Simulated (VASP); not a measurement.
# CrN in VASP: further runs

The runs below take CrN through relaxation of the atoms, with PBE.

All numbers are computed with VASP 6.6.1; they aren't measurements. Logs are shortened: lines on timing, memory, paths and dates and some standing lists are left out, and cuts for length are marked.

**1. The structure**

The cell holds a sheet with vacuum, 2 atoms: a = 2.724 Å, b = 2.724 Å, c = 23.800 Å, α = 90.00°, β = 90.00°, γ = 90.00°.

The cell was built by a generator and needn't be a form met in nature.

**2. Relaxation of the atoms, PBE, collinear spin, ferromagnetic start**

File INCAR:

```
SYSTEM = CrN
PREC     = Accurate       ! precision mode
ENCUT    = 900            ! plane-wave cutoff, eV
EDIFF    = 1E-6           ! SCF threshold, eV
ISMEAR   = -1             ! smearing method
SIGMA    = 0.05           ! smearing width, eV
LREAL    = .FALSE.        ! projectors in reciprocal space
LASPH    = .TRUE.         ! aspherical terms in the spheres
NELM     = 120            ! most SCF steps
ALGO     = Normal         ! electronic algorithm
ISIF     = 2              ! what is computed and relaxed
LWAVE    = .FALSE.        ! write WAVECAR
LCHARG   = .FALSE.        ! write CHGCAR
ISPIN    = 2              ! spin polarisation
MAGMOM   = 3 0            ! initial moments
LORBIT   = 11             ! projections on sites
LMAXMIX  = 4              ! l up to which the mixer works
LDIPOL   = .TRUE.       
IDIPOL   = 3            
DIPOL    = 0.5 0.5 0.294
GGA      = PE             ! functional
IBRION   = 2              ! ionic algorithm
NSW      = 60             ! ionic steps
EDIFFG   = -0.005         ! ionic threshold
```

File KPOINTS:

```
regular mesh
0
G
  7 7 1
  0 0 0
```

File POSCAR:

```
CrN
1.0
    2.7241200000      0.0000000000      0.0000000000
    0.0000000000      2.7241200000      0.0000000000
    0.0000000000      0.0000000000     23.8000000000
Cr N
1 1
Selective dynamics
Direct
    0.5000000000      0.5000000000      0.2941200000  F F F
    0.0000000000      0.0000000000      0.2941200000  T T T
```

Potentials or basis: VASP PAW PBE potentials, release 64 (Cr_pv, N).

The run is started by

```bash
$ cat potpaw_PBE.64/Cr_pv/POTCAR potpaw_PBE.64/N/POTCAR > POTCAR
$ mpirun -np 1 vasp_std > vasp.out
```

OUTCAR:

```text
SYSTEM = CrN
   PREC = Accurate
   ENCUT = 900
   EDIFF = 1E-6
   ISMEAR = -1
   LREAL = .FALSE.
   LASPH = .TRUE.
   NELM = 120
   ISIF = 2
   ISPIN = 2
   LORBIT = 11
   GGA = PE
   IBRION = 2
   NSW = 60
   EDIFFG = -0.005

 ion  position               nearest neighbor table
   1  0.500  0.500  0.294-   2 1.93   2 1.93   2 1.93   2 1.93
   2  0.000  0.000  0.294-   1 1.93   1 1.93   1 1.93   1 1.93

  LATTYP: Found a simple tetragonal cell.
 ALAT       =     2.7241200000
 C/A-ratio  =     8.7367663686

  Lattice vectors:

 A1 = (   2.7241200000,   0.0000000000,   0.0000000000)
 A2 = (   0.0000000000,   2.7241200000,   0.0000000000)
 A3 = (   0.0000000000,   0.0000000000,  23.8000000000)

Analysis of symmetry for initial positions (statically):
=====================================================================
 Subroutine PRICEL returns:
 Original cell was already a primitive cell.

 Routine SETGRP: Setting up the symmetry group for a
 simple tetragonal supercell.

 Subroutine GETGRP returns: Found 16 space group operations
 (whereof  8 operations were pure point group operations)
 out of a pool of 16 trial point group operations.

The static configuration has the point symmetry C_4v.
 The point group associated with its full space group is D_4h.

Analysis of symmetry for dynamics (positions and initial velocities):
=====================================================================
 Subroutine PRICEL returns:
 Original cell was already a primitive cell.

 Routine SETGRP: Setting up the symmetry group for a
 simple tetragonal supercell.

 Subroutine GETGRP returns: Found 16 space group operations
 (whereof  8 operations were pure point group operations)
 out of a pool of 16 trial point group operations.

The dynamic configuration has the point symmetry C_4v.
 The point group associated with its full space group is D_4h.

Analysis of constrained symmetry for selective dynamics:
=====================================================================
 Subroutine PRICEL returns:
 Original cell was already a primitive cell.

 Routine SETGRP: Setting up the symmetry group for a
 simple tetragonal supercell.

 Subroutine GETGRP returns: Found 16 space group operations
 (whereof  8 operations were pure point group operations)
 out of a pool of 16 trial point group operations.

The constrained configuration has the point symmetry C_4v.
 The point group associated with its full space group is D_4h.

Analysis of structural, dynamic, and magnetic symmetry:
=====================================================================
 Subroutine PRICEL returns:
 Original cell was already a primitive cell.

 Routine SETGRP: Setting up the symmetry group for a
 simple tetragonal supercell.

 Subroutine GETGRP returns: Found 16 space group operations
 (whereof  8 operations were pure point group operations)
 out of a pool of 16 trial point group operations.

The overall configuration has the point symmetry C_4v.
 The point group associated with its full space group is D_4h.

 Subroutine INISYM returns: Found 16 space group operations
 (whereof  8 operations are pure point group operations),
 and found     1 'primitive' translations

----------------------------------------------------------------------------------------

                                     Primitive cell

  volume of cell :     176.6157

  direct lattice vectors                    reciprocal lattice vectors
     2.724120000  0.000000000  0.000000000     0.367091024  0.000000000  0.000000000
     0.000000000  2.724120000  0.000000000     0.000000000  0.367091024  0.000000000
     0.000000000  0.000000000 23.800000000     0.000000000  0.000000000  0.042016807

  length of vectors
     2.724120000  2.724120000 23.800000000     0.367091024  0.367091024  0.042016807

  position of ions in fractional coordinates (direct lattice)
     0.500000000  0.500000000  0.294120000
     0.000000000  0.000000000  0.294120000

  ion indices of the primitive-cell ions
   primitive index   ion index
                 1           1
                 2           2

[... 59 lines left out ...]
   NSW    =     60    number of steps for IOM
   IBRION =      2    ionic relax: 0-MD 1-quasi-New 2-CG
   NFREE  =      1    steps in history (QN), initial steepest desc. (CG)
   ISIF   =      2    stress and relaxation
   ISYM   =      2    0-nonsym 1-usesym 2-fastsym
   POTIM  = 0.5000    time-step for ionic-motion
   TEBEG  =    0.0;   TEEND  =   0.0 temperature during run
   PSTRESS=    0.0 pullay stress
   NELECT =      17.0000    total number of electrons
   NUPDOWN=      -1.0000    fix difference up-down
   EMIN   =  10.00;   EMAX   =-10.00  energy-range for DOS
   EFERMI =   0.00;   METHOD = LEGACY
   ISMEAR =    -1;   SIGMA  =   0.05  broadening in eV -4-tet -1-fermi 0-gaus
   EFERMI_NEDOS =   21; number of points for ismear=-14 and -15
   IALGO  =     38    algorithm
   IMIX   =      4    mixing-type and parameters
     AMIX     =   0.40;   BMIX     =  1.00
     AMIX_MAG =   1.60;   BMIX_MAG =  1.00
  volume/ion in A,a.u.               =      88.31       595.93
  Fermi-wavevector in a.u.,A,eV,Ry     =   0.750265  1.417795  7.658686  0.562898
  Thomas-Fermi vector in A             =   1.846976
   LORBIT       =     11    0 simple, 1 ext, 2 COOP (PROOUT), +10 PAW based schemes
   GGA     = PE    functional components
   LHFCALC =     F    Hartree Fock is set to
   AEXX    =    0.0000 exact exchange contribution
   IVDW    =     0    specifies the selected vdW correction
   LEPSILON=     F    determine dielectric tensor
   LRPA    =     F    only Hartree local field effects (RPA)
 conjugate gradient relaxation of ions
 spin polarized calculation
  energy-cutoff  :      900.00
  volume of cell :      176.62
 maximum number of plane-waves:     10901
 NGX is ok and might be reduce to    28
   NGX = 13   NGY = 13   NGZ =117

 dipolmoment           0.000000      0.000000      0.000020 electrons x Angstroem

 number of electron      16.9999999 magnetization       2.4634859

 dipolmoment           0.000000      0.000000     -0.000000 electrons x Angstroem

 Free energy of the ion-electron system (eV)
  ---------------------------------------------------
  ext. energy  EPLUGINS =         0.00000000
  ---------------------------------------------------
  free energy    TOTEN  =       -17.88040977 eV

  energy without entropy =      -17.87159771  energy(sigma->0) =      -17.87600374

 E-fermi :  -2.2878     XC(G=0):  -2.0702

 val. band max:       -2.3356748967   @ k =   0.1429   0.0000   0.0000
 cond. band min:      -2.1834572621   @ k =   0.4286   0.4286   0.0000
 fundamental gap:      0.1522176346
 Fermi energy:        -2.2878344596

 spin component 1

 k-point     1 :       0.0000    0.0000    0.0000
  band No.  band energies     occupation
      1     -47.1078      1.00000
      2     -47.1020      1.00000
      3     -47.1020      1.00000
      4     -18.7370      1.00000
      5      -6.7730      1.00000
      6      -6.1677      1.00000
      7      -4.6647      1.00000
      8      -4.0854      1.00000
      9      -4.0854      1.00000
     10      -3.4255      1.00000
     11      -3.4255      1.00000
     12      -3.3258      1.00000
     13       0.5102      0.00000
     14       0.5833      0.00000
[... 138 lines left out ...]
  band No.  band energies     occupation
      1     -47.3310      1.00000
      2     -47.3293      1.00000
      3     -47.0590      1.00000
      4     -17.3653      1.00000
      5      -7.5631      1.00000
      6      -7.1244      1.00000
      7      -5.5145      1.00000
      8      -4.7095      1.00000
      9      -3.5373      1.00000
     10      -3.3057      1.00000
     11      -2.1835      0.11031
     12      -0.0586      0.00000
     13       2.7962      0.00000
     14       5.7271      0.00000
 Fermi energy:        -2.2878344596

 spin component 2

 k-point     1 :       0.0000    0.0000    0.0000
  band No.  band energies     occupation
      1     -44.9709      1.00000
      2     -44.9709      1.00000
      3     -44.0988      1.00000
      4     -18.7511      1.00000
      5      -6.7414      1.00000
      6      -4.5319      1.00000
      7      -4.1371      1.00000
      8      -4.1371      1.00000
      9      -2.5911      0.99769
     10      -1.7368      0.00002
     11      -0.9000      0.00000
     12      -0.9000      0.00000
     13       0.7396      0.00000
     14       1.0700      0.00000
[... 139 lines left out ...]
      1     -45.2225      1.00000
      2     -45.2202      1.00000
      3     -44.0428      1.00000
      4     -17.4249      1.00000
      5      -7.3479      1.00000
      6      -6.9540      1.00000
      7      -5.0052      1.00000
      8      -2.4700      0.97453
      9      -1.9216      0.00066
     10      -0.8370      0.00000
     11      -0.0882      0.00000
     12       1.3736      0.00000
     13       6.1184      0.00000
     14       6.8252      0.00000

------------------------ aborting loop because EDIFF is reached ----------------------------------------

 vacuum level on the upper side and lower side of the slab       (xc-potential included)        -0.123        -0.124

  FORCE on cell =-STRESS in cart. coord.  units (eV):
  Direction    XX          YY          ZZ          XY          YZ          ZX
  --------------------------------------------------------------------------------------
  -------------------------------------------------------------------------------------
  Total        0.1904787      0.1904787     -0.0056219      0.0000000     -0.0000000      0.0000000
  in kB        1.7279355      1.7279355     -0.0509994      0.0000000     -0.0000000      0.0000000
  external PRESSURE =       1.1349572 kB  Pullay stress =       0.0000000 kB

 VOLUME and BASIS-vectors are now :
 -----------------------------------------------------------------------------
  energy-cutoff  :      900.00
  volume of cell :      176.62
      direct lattice vectors                 reciprocal lattice vectors
     2.724120000  0.000000000  0.000000000     0.367091024  0.000000000  0.000000000
     0.000000000  2.724120000  0.000000000     0.000000000  0.367091024  0.000000000
     0.000000000  0.000000000 23.800000000     0.000000000  0.000000000  0.042016807

 POSITION                                       TOTAL-FORCE (eV/Angst)
 -----------------------------------------------------------------------------------
      1.36206      1.36206      7.00006         0.000000      0.000000      0.000000
      0.00000      0.00000      7.00006         0.000000     -0.000000     -0.000000
 -----------------------------------------------------------------------------------
    total drift:                                0.000000      0.000000      0.000011

  FREE ENERGIE OF THE ION-ELECTRON SYSTEM (eV)
  ---------------------------------------------------
  free  energy   TOTEN  =       -17.8804097727 eV

  energy  without entropy=      -17.8715977064  energy(sigma->0) =      -17.87600374

 reached required accuracy - stopping structural energy minimisation

 vacuum level on the upper side and lower side of the slab         1.357         1.357

 total charge

# of ion       s       p       d       tot
------------------------------------------
    1        0.330   6.386   4.215  10.932
    2        1.262   2.435   0.000   3.697
--------------------------------------------------
tot          1.592   8.822   4.215  14.629

 magnetization (x)

# of ion       s       p       d       tot
------------------------------------------
    1        0.054   0.019   2.300   2.373
    2       -0.009  -0.111   0.000  -0.120
--------------------------------------------------
tot          0.045  -0.092   2.300   2.253
```

It took 3.2 min on 1 thread of Intel Xeon 6975P-C (Granite Rapids), shared host; peak memory 0.65 GiB.

What came out:

```
Free energy                                           : -17.8804 eV
Band gap on the k mesh                                : none (metal or under the smearing width)
Net moment                                            : 2.46 μB per cell
Site moments                                          : Cr +2.37; N -0.12 μB
Valence electrons inside the program's atomic spheres : Cr 10.93; N 3.70
```

Final structure:
```yaml
crystal:
  lattice:
    - [2.72412, 0.00000, 0.00000]
    - [0.00000, 2.72412, 0.00000]
    - [0.00000, 0.00000, 23.80000]
  atoms:
    - { symbol: Cr, position: [0.50000, 0.50000, 0.29412] }
    - { symbol: N, position: [0.00000, 0.00000, 0.29412] }
```

Caveat: the relaxation stopped at its first step, so nothing moved; only a ferromagnetic start was run, and an antiferromagnetic order may lie lower in energy. With open d or f shells a metallic result of PBE can be an artefact of self-interaction; +U or a hybrid may open a gap.

(Part 1 of 2 ends here.)
